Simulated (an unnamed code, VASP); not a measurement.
**Cross-check of Zr2NO2 between VASP and the unnamed code**

Wanted: the spread between two codes on one cell, functional and k mesh. The cell is taken from a series of runs on this material, whose earlier steps may have relaxed, scaled, displaced or heated it; both programs get it as it stands.

Method: plane waves, with VASP 6.6.1 beside it; PBEsol, in the unnamed code.

**1. Set-up**

The cell holds 5 atoms: 1 N, 2 Zr and 2 O. Cell: a = 3.300 Å, b = 3.300 Å, c = 20.000 Å, α = 90.0°, β = 90.0°, γ = 120.0°. Vacuum lies along c.

As a file:

```xyz
5
Lattice="3.3000 0.0000 0.0000 -1.6500 2.8579 0.0000 0.0000 0.0000 20.0000" Properties=species:S:1:pos:R:3
N     0.0000    0.0000   10.0000
Zr    0.0000    1.9053   11.2000
Zr    1.6500    0.9526    8.8000
O     1.6500    0.9526   12.2000
O     0.0000    1.9053    7.8000
```

**2. VASP: single point, PBEsol**

With cell and atoms fixed, the geometry can't cause a difference; cores, projectors, grids and the points listed under the comparison can.

Lines of VASP's logs that name or quote its potential files are left out.

INCAR

```
SYSTEM = Zr2NO2
PREC = Accurate
ENCUT = 520
EDIFF = 1E-06
NELM = 120
ISMEAR = 0
SIGMA = 0.1
LREAL = .FALSE.
ALGO = Normal
GGA = PS
NBANDS = 26
LASPH = .TRUE.
LORBIT = 11
LWAVE = .FALSE.
LCHARG = .FALSE.
ISIF = 2
LDIPOL = .TRUE.
IDIPOL = 3
DIPOL = 0.5 0.5 0.5
LVHAR = .TRUE.
GGA_COMPAT = .FALSE.
NELMDL = -8
KPAR = 2
```

POSCAR

```
Zr2NO2
1.0
    3.3000000000      0.0000000000      0.0000000000
   -1.6500000000      2.8578800000      0.0000000000
    0.0000000000      0.0000000000     20.0000000000
N Zr O
1 2 2
Direct
    0.0000000000      0.0000000000      0.5000000000
    0.3333333333      0.6666666667      0.5600000000
    0.6666666667      0.3333333333      0.4400000000
    0.6666666667      0.3333333333      0.6100000000
    0.3333333333      0.6666666667      0.3900000000
```

KPOINTS

```
Automatic mesh
0
Gamma
6 6 1
0 0 0
```

PAW data sets: N, Zr_sv and O (PBE family, release 64).

Started as:

```bash
> mpirun -np 2 vasp_std
```

Numbers of over 12 decimals in the logs are rounded to 6 here.

The log of the run:

```text
[banner, memory and clock lines left out]
running    2 mpi-ranks, on    1 nodes
 distrk:  each k-point on    1 cores,    2 groups
 distr:  one band on    1 cores,    1 groups

 POSCAR found type information on POSCAR N ZrO
 POSCAR found :  3 types and       5 ions
|                                                                             |
|               ----> ADVICE to this user running VASP <----                  |
|                                                                             |
|     You enforced a specific xc type in the INCAR file but a different       |
|     [... a line on the potential file left out ...]
|     I HOPE YOU KNOW WHAT YOU ARE DOING!                                     |
|                                                                             |

 LDA part: xc-table for (Slater+PW92), standard interpolation
 POSCAR, INCAR and KPOINTS ok, starting setup
 FFT: planning ... GRIDC
 FFT: planning ... GRID_SOFT
 FFT: planning ... GRID
 WAVECAR not read
 entering main loop
       N       E                     dE             d eps       ncg     rms          rms(c)
DAV:   1     0.448570558635E+03    0.44857E+03   -0.20958E+04   404   0.136E+03
DAV:   2    -0.993772950005E+01   -0.45851E+03   -0.45143E+03   444   0.398E+02
DAV:   3    -0.555440852502E+02   -0.45606E+02   -0.45133E+02   548   0.117E+02
DAV:   4    -0.583257915557E+02   -0.27817E+01   -0.27774E+01   614   0.263E+01
DAV:   5    -0.584760133434E+02   -0.15022E+00   -0.15021E+00   550   0.363E+00
DAV:   6    -0.584782536353E+02   -0.22403E-02   -0.22402E-02   528   0.580E-01
DAV:   7    -0.584783622453E+02   -0.10861E-03   -0.10861E-03   558   0.866E-02
DAV:   8    -0.584783643168E+02   -0.20714E-05   -0.20712E-05   512   0.157E-02    0.343E+01
DAV:   9    -0.502754913300E+02    0.82029E+01   -0.56164E+01   432   0.426E+01    0.157E+01
DAV:  10    -0.500188853128E+02    0.25661E+00   -0.73449E+00   484   0.150E+01    0.867E+00
DAV:  11    -0.498806826602E+02    0.13820E+00   -0.16139E+00   470   0.792E+00    0.147E+00
DAV:  12    -0.498514251329E+02    0.29258E-01   -0.24322E-01   458   0.304E+00    0.587E-01
DAV:  13    -0.498513107666E+02    0.11437E-03   -0.26542E-02   500   0.113E+00    0.345E-01
DAV:  14    -0.498500465443E+02    0.12642E-02   -0.52392E-03   516   0.436E-01    0.791E-02
[...]
DAV:  19    -0.498510732219E+02   -0.37931E-04   -0.17571E-05   460   0.235E-02    0.431E-03
DAV:  20    -0.498511505490E+02   -0.77327E-04   -0.79268E-06   356   0.139E-02    0.763E-03
DAV:  21    -0.498511950137E+02   -0.44465E-04   -0.26003E-06   358   0.736E-03    0.288E-03
DAV:  22    -0.498512466602E+02   -0.51647E-04   -0.52425E-06   374   0.823E-03    0.217E-03
DAV:  23    -0.498512620923E+02   -0.15432E-04   -0.55109E-07   312   0.360E-03    0.116E-03
DAV:  24    -0.498512693831E+02   -0.72909E-05   -0.28778E-07   240   0.227E-03    0.483E-04
DAV:  25    -0.498512713615E+02   -0.19784E-05   -0.86151E-08   232   0.130E-03    0.309E-04
DAV:  26    -0.498512717280E+02   -0.36649E-06   -0.17568E-08   188   0.618E-04
   1 F= -.49851272E+02 E0= -.49836374E+02  d E =-.297953E-01
```

OUTCAR, selected parts (step 2):

```text
ion  position               nearest neighbor table
   1  0.000  0.000  0.500-   2 2.25   3 2.25   3 2.25   2 2.25   3 2.25   2 2.25
   2  0.333  0.667  0.560-   4 2.15   4 2.15   4 2.15   1 2.25   1 2.25   1 2.25   3 3.06   3 3.06
                             3 3.06
   3  0.667  0.333  0.440-   5 2.15   5 2.15   5 2.15   1 2.25   1 2.25   1 2.25   2 3.06   2 3.06
                             2 3.06
   4  0.667  0.333  0.610-   2 2.15   2 2.15   2 2.15
   5  0.333  0.667  0.390-   3 2.15   3 2.15   3 2.15

  LATTYP: Found a hexagonal cell.
 ALAT       =     3.3000000000
 C/A-ratio  =     6.0606060606

 Subroutine GETGRP returns: Found 12 space group operations
 (whereof 12 operations were pure point group operations)

The static configuration has the point symmetry D_3d.

 Found      7 irreducible k-points:

   k-points           NKPTS =      7   k-points in BZ     NKDIM =      7   number of bands    NBANDS=     26

   dimension x,y,z NGX =    28 NGY =   28 NGZ =  150
   dimension x,y,z NGXF=    56 NGYF=   56 NGZF=  300

   ENCUT  =  520.0 eV  38.22 Ry    6.18 a.u.   6.14  6.14 37.19*2*pi/ulx,y,z

   NELECT =      41.0000    total number of electrons

 k-points in reciprocal lattice and weights: Automatic mesh
   0.00000000  0.00000000  0.00000000       0.028
   0.16666667 -0.00000000  0.00000000       0.167
   0.33333333 -0.00000000  0.00000000       0.167
   0.50000000 -0.00000000  0.00000000       0.083
   0.16666667  0.16666667  0.00000000       0.167
   0.33333333  0.16666667  0.00000000       0.333
   0.33333333  0.33333333  0.00000000       0.056

 dipolmoment           0.000000      0.000000     -0.000000 electrons x Angstroem

 average (electrostatic) potential at core
       1 -70.2240       2 -84.8498       3 -84.8498       4 -76.3521       5 -76.3521

 E-fermi :  -0.7290

 k-point     1 :       0.0000    0.0000    0.0000
  band No.  band energies     occupation
    ...
     18      -3.7283      2.00000
     19      -3.6353      2.00000
     20      -3.6353      2.00000
     21      -0.6825      0.51051
     22      -0.6825      0.51045
     23       0.3265      0.00000
     24       2.0673      0.00000
     25       2.0673      0.00000
     26       2.5451      0.00000

 k-point     2 :       0.1667   -0.0000    0.0000
  band No.  band energies     occupation
    ...
     17      -4.9539      2.00000
     18      -4.6157      2.00000
     19      -4.1124      2.00000
     20      -3.4412      2.00000
     21      -0.7749      1.48391
     22       0.0911      0.00000
     23       0.4345      0.00000
     24       2.3139      0.00000
     25       2.3310      0.00000
     26       2.6209      0.00000

 k-point     3 :       0.3333   -0.0000    0.0000
  band No.  band energies     occupation
    ...
     17      -5.1756      2.00000
     18      -4.3281      2.00000
     19      -4.2880      2.00000
     20      -3.8810      2.00000
     21      -1.1975      2.00000
     22       1.2672      0.00000
     23       1.2889      0.00000
     24       2.1616      0.00000
     25       2.8767      0.00000
     26       3.1304      0.00000

  Total       -2.5563049     -2.5562980      5.2824983     -0.0000000     -0.0000000      0.0000000
  in kB      -21.7137736    -21.7137153     44.8706154     -0.0000000     -0.0000000      0.0000000
  external PRESSURE =       0.4810422 kB  Pullay stress =       0.0000000 kB

  energy-cutoff  :      520.00
  volume of cell :      188.62
      direct lattice vectors                 reciprocal lattice vectors
     3.300000000  0.000000000  0.000000000     0.303030303  0.174954862  0.000000000
    -1.650000000  2.857880000  0.000000000     0.000000000  0.349909723  0.000000000
     0.000000000  0.000000000 20.000000000     0.000000000  0.000000000  0.050000000

 POSITION                                       TOTAL-FORCE (eV/Angst)
 -----------------------------------------------------------------------------------
      0.00000      0.00000     10.00000        -0.000000      0.000000     -0.000000
     -0.00000      1.90525     11.20000        -0.000000     -0.000000      3.556308
      1.65000      0.95263      8.80000         0.000000      0.000000     -3.556308
      1.65000      0.95263     12.20000        -0.000000      0.000000     -0.721328
     -0.00000      1.90525      7.80000         0.000000     -0.000000      0.721328
 -----------------------------------------------------------------------------------
    total drift:                                0.000000     -0.000000     -0.000000

  FREE ENERGIE OF THE ION-ELECTRON SYSTEM (eV)
  ---------------------------------------------------
  free  energy   TOTEN  =       -49.8512717280 eV

  energy  without entropy=      -49.8214763859  energy(sigma->0) =      -49.83637406

 vacuum level on the upper side and lower side of the slab         4.694         4.694

 total charge
# of ion       s       p       d       tot
------------------------------------------
    1        1.246   2.504   0.000   3.751
    2        2.181   6.049   1.586   9.816
    3        2.181   6.049   1.586   9.816
    4        1.564   3.428   0.000   4.992
    5        1.564   3.428   0.000   4.992
--------------------------------------------------
tot          8.737  21.459   3.172  33.367

[... 3 further parts left out ...]
```

The run ends at a pressure of 0.05 GPa, with forces up to 3.6 eV/Å.

**3. The unnamed code: single point, PBEsol**

The unnamed code runs on its default PAW (the set named soft_2) files.

The same cell, functional, mesh and smearing now go to the unnamed code, which takes its cutoff from its data sets.

input.yaml

```yaml
crystal:
  lattice:
    - [3.3, 0.0, 0.0]
    - [-1.65, 2.85788, 0.0]
    - [0.0, 0.0, 20.0]
  atoms:
    - { symbol: "N", position: [0.0, 0.0, 0.5] }
    - { symbol: Zr, position: [0.333333, 0.666667, 0.56] }
    - { symbol: Zr, position: [0.666667, 0.333333, 0.44] }
    - { symbol: O, position: [0.666667, 0.333333, 0.61] }
    - { symbol: O, position: [0.333333, 0.666667, 0.39] }
  periodic: [true, true, false]
kpoints:
  mp_grid: { grid: [6, 6, 1] }
hamiltonian:
  xc: pbesol
scf:
  occupations: { method: gaussian, width: 0.1 }
output:
  forces: true
  stress: true
  eigenvalues: true
```

Started as:

```bash
> dft run input.yaml --threads 8 --pin off --max-ram 14336MiB --backend cpu --events-out ev --progress --plain --runs-dir out
```

The log of the run:

```text
Warning: crystal.periodic: the lattice vector that does not repeat stood 0.000° off the slab's normal, 20.000 Å along it as the deck builds it. The run solves the slab on a vector along the normal, 32.600 Å long, with every atom where it was (on the deck's vector they left 15.60 Å outside them, and the widest stretch free of ions among them is 1.20 Å). A fractional position that the run reports is one of the run's ce [...]
Warning: the atoms were moved onto the symmetric positions of the space group found under crystal.symmetry.tolerance 1.0e-5 (fractional; no operation is sought that the atoms, as they stand in a round, miss by more than twice it, and no atom is moved by as much as it), and the run uses the moved positions. Before a round's move an operation carried an atom to 3.30e-6 Å from where it should land, the largest such dist [...]
crystal.periodic: the lattice vector that does not repeat stood 0.000° off the slab's normal, 20.000 Å along it as the deck builds it. The run solves the slab on a vector along the normal, 32.600 Å long, with every atom where it was (on the deck's vector they left 15.60 Å outside them, and the widest stretch free of ions among them is 1.20 Å). A fractional position that the run reports is one of the run's cell, which [...]
Engine: dft, aarch64-unknown-linux-gnu
Pseudopotentials: kind: paw
Pseudopotential: N, paw, valence charge 5, recommended cutoff 420 eV (normal), N.paw
Pseudopotential: Zr, paw, valence charge 12, recommended cutoff 420 eV (normal), Zr.paw
Pseudopotential: O, paw, valence charge 6, recommended cutoff 420 eV (normal), O.paw
Functional definition: PBEsol
  exchange = pbesol_x
  correlation = pbesol_c
Crystal: 5 atoms, lattice volume = 307.451 Å³
Basis set: ecut = 420 eV, 6121 PW (Γ), exchange–correlation on 48×48×450 points (8 copies of the dense FFT grid, shifted against one another)
Bands: 26, of which v1, the nominal top of the filled ones, is band 21 counted from 1 (20 counted from 0)
Symmetry: 12 space group operations
Space group: P-3m1 (ITA 164), of the structure as read, at distance tolerance 6.7e-5 Å
k-points: 7 of 36
Non-local potential: N, projectors of the file, l = 0: 2, l = 1: 2, l = 2: 1
Non-local potential: Zr, projectors of the file, l = 0: 3, l = 1: 2, l = 2: 2, l = 3: 2
Non-local potential: O, projectors of the file, l = 0: 2, l = 1: 2, l = 2: 1
PAW form: soft (Blöchl's): semilocal exchange-correlation on the pseudo side does not see the compensation charge
PAW frozen core: N, regenerated for the run's functional, and the local potential with it (the file was generated under x = pbe(κ = 0.804, μ = 0.219515), c = pbe(β = 0.066725))
PAW frozen core: Zr, regenerated for the run's functional, and the local potential with it (the file was generated under x = pbe(κ = 0.804, μ = 0.219515), c = pbe(β = 0.066725))
PAW frozen core: O, regenerated for the run's functional, and the local potential with it (the file was generated under x = pbe(κ = 0.804, μ = 0.219515), c = pbe(β = 0.066725))
PAW one-centre angular grid: N, 110 points (default); XC on 64 Gauss nodes
PAW one-centre angular grid: Zr, 590 points (default); XC on 64 Gauss nodes
PAW one-centre angular grid: O, 110 points (default); XC on 64 Gauss nodes
Initial density: superposition of atomic densities (neutral atoms: chi_scale 0, normalization atom), corrected by the library's trained network
Initial wavefunctions: pseudopotential atomic-orbital guess
Functional: x = pbesol(κ = 0.804, μ = 0.123457), c = pbesol(β = 0.046)
SCF iter   1: F=—  HF=-9765.009515 eV  |F-HF|=—  |Δ(HF+E_count)|=         —  Δρ=7.08e-3  dr2=1.51e-1  ethr=1.77e-3  ⟨swp⟩=11.1  Hψ=1278  notcnv=0
preconditioner: auto → LDOS  [metal: Δε(μ)=0.076 eV  Ē_g=9.911 eV  σ=0.100 eV  W_gap=0.39  n_scr=20 (ndim 8)  ℏωp=10.6 eV  f_vac=0.775  D(μ)=5.62/eV (n_scr^D=18)  β→1.0]
SCF iter   2: F=—  HF=-9764.983608 eV  |F-HF|=—  |Δ(HF+E_count)|=   2.59e-2  Δρ=3.48e-3  dr2=2.21e-2  ethr=3.69e-4  ⟨swp⟩=3.0  Hψ=436  notcnv=0  defer=7
SCF iter   3: F=—  HF=-9764.982457 eV  |F-HF|=—  |Δ(HF+E_count)|=   1.15e-3  Δρ=1.28e-3  dr2=5.94e-3  ethr=5.38e-5  ⟨swp⟩=3.4  Hψ=391  notcnv=0  defer=7
SCF iter   4: F=—  HF=-9764.981968 eV  |F-HF|=—  |Δ(HF+E_count)|=   4.89e-4  Δρ=5.55e-4  dr2=1.16e-3  ethr=1.45e-5  ⟨swp⟩=2.9  Hψ=297  notcnv=0  defer=7
SCF iter   5: F=—  HF=-9764.981860 eV  |F-HF|=—  |Δ(HF+E_count)|=   1.08e-4  Δρ=1.32e-4  dr2=1.53e-4  ethr=2.83e-6  ⟨swp⟩=3.0  Hψ=322  notcnv=0  defer=7
SCF iter   6: F=—  HF=-9764.981876 eV  |F-HF|=—  |Δ(HF+E_count)|=   1.59e-5  Δρ=7.44e-5  dr2=2.16e-5  ethr=3.74e-7  ⟨swp⟩=3.3  Hψ=365  notcnv=0  defer=7
SCF iter   7: F=—  HF=-9764.981708 eV  |F-HF|=—  |Δ(HF+E_count)|=   1.68e-4  Δρ=1.86e-5  dr2=2.54e-6  ethr=5.26e-8  ⟨swp⟩=3.7  Hψ=396  notcnv=0  defer=6
SCF iter   8: F=—  HF=-9764.981709 eV  |F-HF|=—  |Δ(HF+E_count)|=   8.53e-7  Δρ=7.75e-6  dr2=1.68e-7  ethr=6.19e-9  ⟨swp⟩=4.0  Hψ=419  notcnv=0  defer=6
SCF iter   9: F=-9764.981709 eV  HF=-9764.981709 eV  |F-HF|=1.23e-7  |Δ(HF+E_count)|=   3.06e-7  Δρ=1.64e-6  dr2=8.53e-9  ethr=2.44e-10  ⟨swp⟩=15.7  Hψ=1183  notcnv=0
SCF 1 converged in 9 iterations: F = -9764.981709 eV  dr2 = 8.53e-9
  greatest PAW one-centre occupation: 0.996 electrons in one spin orbital (limit 2), on the Zr atom at site 2 (counted from 0), in its partial waves of l = 0
SCF converged after 9 iterations
Free energy (F): -9764.981709 eV
Harris-Foulkes:  -9764.981709 eV  (|F-HF|=1.23e-7)
Internal energy: -9764.951896 eV  (E = F + TS)
E sigma→0 (E₀):  -9764.966803 eV
Entropy (-TS):   -0.029813 eV (-5.963 meV/atom)
Fermi energy:    -5.407660 eV
--- Per-component energies (eV) ---
  E_band       = -940.117071
  E_kinetic    = 1152.352131
  E_local      = -104089.019503  (includes V_loc(G=0)·N_el)
  E_nonlocal   = 299.366863
  E_hartree    = 51298.230464
  E_xc         = -530.144092
  E_vxc        = -648.850513  (∫ρ·V_xc dr)
  E_paw        = -6224.925577  (= ΣΔE_a)
  E_vpaw       = -250.442491  (= ΣTr[D̂ρ^β])
  E_aug_tail   = 0.004995  (compensation charges beyond the density's cutoff)
  E_ewald      = 48328.752707
  E_core_change = 0.430116  (= ΣΔE_core)
  E_smearing   = -0.029813  (= −TS)
  E_closure    = 0.000000  (closes the sum)
  Σ components = -9764.981709   (vs F -9764.981709, Δ=0.00e0)
--- Forces (eV/Å), atoms counted from 1 ---
  atom   1  N     -0.00000000     0.00000000     0.00000000
  atom   2  Zr     0.00000000    -0.00000000     3.54676060
  atom   3  Zr    -0.00000000     0.00000000    -3.54676060
  atom   4  O     -0.00000000    -0.00000000    -0.74853159
  atom   5  O      0.00000000     0.00000000     0.74853159
  max |Σ_I F_I| component: 1.11e-15 eV/Å
--- 2D stress c σ (N/m, compression-positive) ---
       -4.672902       0.000000       0.000000
        0.000000      -4.672902       0.000000
        0.000000       0.000000       0.000000
  P = ½ c Tr σ = -4.6729 N/m
--- Band table (eV; the first three rows and the last of 7) ---
  k-point 0: bands = [... 17 lower, -8.4088, -8.3164, -8.3164, -5.3593, -5.3593, -4.3534, -2.6130, -2.6130, ... 1 higher]
  k-point 1: bands = [... 17 lower, -9.2980, -8.7931, -8.1233, -5.4531, -4.5875, -4.2438, -2.3686, -2.3496, ... 1 higher]
  k-point 2: bands = [... 17 lower, -9.0093, -8.9748, -8.5640, -5.8774, -3.4145, -3.3908, -2.5200, -1.8063, ... 1 higher]
  k-point 6: bands = [... 17 lower, -9.4086, -8.9893, -8.9893, -4.2623, -4.2623, -4.2332, -1.9407, -1.6486, ... 1 higher]
```

It took 1.4 s on 8 threads of Arm Neoverse V2, shared host.

**4. Differences**

Known differences besides the potentials themselves: the unnamed code cuts the interaction across the vacuum, VASP repeats the sheet with a dipole correction (LDIPOL); the cutoff is 420 eV in the unnamed code and 520 eV in VASP; the unnamed code makes its cores anew for this functional, VASP keeps those of its PBE data sets. Total energies have different zeros and are not compared.

Forces (eV/Å; atoms numbered as in POSCAR):

| atom | unnamed code x, y, z | VASP x, y, z |
| --- | --- | --- |
| N1 | 0.000, 0.000, 0.000 | 0.000, 0.000, 0.000 |
| Zr2 | 0.000, 0.000, 3.547 | 0.000, 0.000, 3.556 |
| Zr3 | 0.000, 0.000, -3.547 | 0.000, 0.000, -3.556 |
| O4 | 0.000, 0.000, -0.749 | 0.000, 0.000, -0.721 |
| O5 | 0.000, 0.000, 0.749 | 0.000, 0.000, 0.721 |

The forces differ by 11 meV/Å r.m.s., which is 0.8 % of the r.m.s. force of 1.325 eV/Å (both taken over all components). Where the cell holds vacuum, a pressure given here is an average over it and none of the material.

**5. What came out**

```yaml
r_m_s_force_difference_single_point_pbesol: 0.79 % of the r.m.s. force
```

What this shows: The r.m.s. force difference is 0.79 % of the r.m.s. force (single point, PBEsol), within the 3 % picked in this series as the mark of a large difference. Such differences can come from data sets, numerical settings and the points named under the comparisons, not from the functional's error against experiment.

[Lines on the potential files, build, host, timing and source positions are cut from VASP's logs without a mark.]

[Logs are printed without paths, hosts, clocks, repeated set-up lines and the standing remarks that a program may print on its own settings, such as how far it seeks lower states.]

[Hosts, paths, dates, database ids (printed as entryN), source tags and the programs' standing remarks are cut or masked in the printed files.]

[VASP runs that did not converge can be left out without a line of their own.]
